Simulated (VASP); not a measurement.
Computed with r2SCAN meta-GGA, VASP's PBE PAW potentials (set 64) (plane waves; VASP).

VASP input:

File KPOINTS_OPT:
```
k-points along high-symmetry lines
5
Line-mode
Reciprocal
  0.000000   0.000000   0.000000 ! GAMMA
  0.000000   0.500000   0.000000 ! X

  0.000000   0.500000   0.000000 ! X
  0.000000   0.500000   0.500000 ! S

  0.000000   0.500000   0.500000 ! S
  0.000000   0.000000   0.500000 ! Y

  0.000000   0.000000   0.500000 ! Y
  0.000000   0.000000   0.000000 ! GAMMA

  0.000000   0.000000   0.000000 ! GAMMA
  0.500000   0.000000   0.000000 ! Z

  0.500000   0.000000   0.000000 ! Z
  0.500000   0.500000   0.000000 ! U

  0.500000   0.500000   0.000000 ! U
  0.500000   0.500000   0.500000 ! R

  0.500000   0.500000   0.500000 ! R
  0.500000   0.000000   0.500000 ! T

  0.500000   0.000000   0.500000 ! T
  0.500000   0.000000   0.000000 ! Z

  0.000000   0.500000   0.000000 ! X
  0.500000   0.500000   0.000000 ! U

  0.000000   0.000000   0.500000 ! Y
  0.500000   0.000000   0.500000 ! T

  0.000000   0.500000   0.500000 ! S
  0.500000   0.500000   0.500000 ! R
```

**INCAR**
```
# general
SYSTEM =FeS2
PREC   =Accurate
ENCUT  =400
LREAL  =F
LASPH  =T

# electronic loop
EDIFF  =1E-7
NELM   =100
ALGO   =Normal
LMAXMIX=4
LMIXTAU=T

# smearing
ISMEAR =-5

# functional
METAGGA=R2SCAN

# ions
ISIF   =2

# output
LWAVE  =F
LCHARG =F
LORBIT =11
NEDOS  =601

# other
LEFG   =T
```

### POSCAR
```
FeS2
1
    3.3792288067     0.0000000000     0.0000000000
    0.0000000000     4.4267948747    -0.0000000000
    0.0000000000    -0.0000000000     5.3997933378
Fe S
2 4
Direct
  0.0000000000   0.0000000000   0.0000000000
  0.5000000000   0.5000000000   0.5000000000
  0.0000000000   0.1999684005   0.3784730241
  0.5000000000   0.6999684005   0.1215269759
  0.5000000000   0.3000315995   0.8784730241
  0.0000000000   0.8000315995   0.6215269759
```

File KPOINTS:
```
Automatic mesh
0
Gamma
7 6 5
0 0 0
```

POTCAR, in this order: Fe S (PBE.64 set). Program: vasp_std.

The path is coarsely sampled, so an indirect gap can come out somewhat too large.

Problem. What does the run give for the energy per atom (σ→0), band gap (over mesh and band path)?

Solution. 
The energy per atom (σ→0) is -10644 meV/atom and the band gap (over mesh and band path) comes out as 1.33 eV.

File OSZICAR:
```
...
DAV:  18    -0.638645006499E+02   -0.72747E-05   -0.77805E-06  3488   0.271E-02    0.547E-03
DAV:  19    -0.638645005385E+02    0.11139E-06   -0.45253E-07  2720   0.649E-03    0.422E-03
DAV:  20    -0.638645002242E+02    0.31434E-06   -0.12675E-07  1600   0.368E-03    0.256E-03
DAV:  21    -0.638645001009E+02    0.12325E-06   -0.11702E-07  1480   0.308E-03    0.139E-03
DAV:  22    -0.638645001225E+02   -0.21558E-07   -0.20203E-08  1432   0.160E-03
   1 F= -.63864500E+02 E0= -.63864500E+02  d E =0.000000E+00
       N       E                     dE             ncg
       N       E                     dE             ncg
```

The compound is FeS2 in the marcasite structure. It was relaxed first. The run is not spin-polarised, so no magnetic state was tried.
